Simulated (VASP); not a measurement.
Computed with SCAN meta-GGA, VASP's PBE PAW potentials (set 64) (plane waves; VASP).

A VASP calculation is set up with these files.

**POSCAR**
```
Na atom
12.0
  1.0000000000   0.0000000000   0.0000000000
  0.0000000000   1.0416666667   0.0000000000
  0.0000000000   0.0000000000   1.0833333333
Na
1
direct
  0.0000000000   0.0000000000   0.0000000000
```

KPOINTS:
```
kpoints
0
gamma
 1 1 1
0 0 0
```

### INCAR
```
SYSTEM = Na atom
PREC = Normal; ENCUT = 520; LREAL = F
LASPH = T; ISYM = 0
EDIFF = 1E-6; NELM = 200; ALGO = All
LMIXTAU = T
ISMEAR = 0; SIGMA = 0.01
METAGGA = SCAN
ISPIN = 2; MAGMOM = 1; NUPDOWN = 1
LWAVE = F; LCHARG = F; LORBIT = 10
```

POTCAR, in this order: Na_pv (PBE.64 set). Program: vasp_gam. Read from the step before: WAVECAR.

What VASP printed:

### OSZICAR
```
       N       E                     dE             d eps       ncg     rms           ort
SDA:   1    -0.309197556571E+01   -0.30920E+01    0.00000E+00     8   0.154E+00   0.000E+00
CGA:   2    -0.310606733824E+01   -0.14092E-01   -0.14055E-01     8   0.224E-01  -0.162E-02
CGA:   3    -0.311182553246E+01   -0.57582E-02   -0.56838E-02     8   0.489E-02   0.944E-03
CGA:   4    -0.311273048896E+01   -0.90496E-03   -0.90862E-03     8   0.114E-02   0.208E-03
SDA:   5    -0.311314270378E+01   -0.41221E-03   -0.49200E-03     8   0.105E-02  -0.380E-03
CGA:   6    -0.311331136360E+01   -0.16866E-03   -0.16902E-03     8   0.196E-03  -0.193E-04
SDA:   7    -0.311343577534E+01   -0.12441E-03   -0.12408E-03     8   0.239E-03  -0.675E-04
CGA:   8    -0.311345919440E+01   -0.23419E-04   -0.35509E-04     8   0.398E-04   0.472E-04
CGA:   9    -0.311349956103E+01   -0.40367E-04   -0.40433E-04     8   0.346E-04  -0.746E-05
SDA:  10    -0.311357125066E+01   -0.71690E-04   -0.71129E-04     8   0.104E-03  -0.410E-04
SDA:  11    -0.311358003401E+01   -0.87833E-05   -0.14320E-04     8   0.205E-04   0.375E-04
 trl  12    -0.311357954554E+01    0.48847E-06   -0.35343E-05     8   0.205E-04   0.149E-04
SDA:  13    -0.311357823229E+01    0.18017E-05   -0.35343E-05     8   0.841E-05   0.123E-04
SDA:  14    -0.311357899851E+01   -0.76623E-06   -0.71723E-06     8   0.598E-05   0.676E-05
   1 F= -.31135790E+01 E0= -.31135790E+01  d E =-.115929E-12  mag=     1.0000
```

### OUTCAR
```
------------------------ aborting loop because EDIFF is reached ----------------------------------------
  FORCE on cell =-STRESS in cart. coord.  units (eV):
  Direction    XX          YY          ZZ          XY          YZ          ZX
  --------------------------------------------------------------------------------------
  Total       -0.0156221     -0.0223879      0.0424129      0.0000072      0.0000666     -0.0000357
  in kB       -0.0128356     -0.0183946      0.0348476      0.0000059      0.0000547     -0.0000293
  external PRESSURE =       0.0012058 kB  Pullay stress =       0.0000000 kB
  volume of cell :     1950.00
      direct lattice vectors                 reciprocal lattice vectors
    12.000000000  0.000000000  0.000000000     0.083333333  0.000000000  0.000000000
     0.000000000 12.500000000  0.000000000     0.000000000  0.080000000  0.000000000
     0.000000000  0.000000000 13.000000000     0.000000000  0.000000000  0.076923077
 POSITION                                       TOTAL-FORCE (eV/Angst)
 -----------------------------------------------------------------------------------
      0.00000      0.00000      0.00000         0.000014      0.000012     -0.000016
 -----------------------------------------------------------------------------------
    total drift:                                0.000014      0.000012     -0.000016
  FREE ENERGIE OF THE ION-ELECTRON SYSTEM (eV)
  ---------------------------------------------------
  free  energy   TOTEN  =        -3.1135789985 eV

  energy  without entropy=       -3.1135789985  energy(sigma->0) =       -3.11357900

 total charge

# of ion       s       p       d       tot
------------------------------------------
    1        0.118   5.945   0.000   6.062

 magnetization (x)

# of ion       s       p       d       tot
------------------------------------------
    1        0.118  -0.002   0.000   0.116
```
(Selected blocks of OUTCAR.)

The atom is in its ground configuration: a full 2p shell and one unpaired 3s electron.

The cell is a free atom in a box.
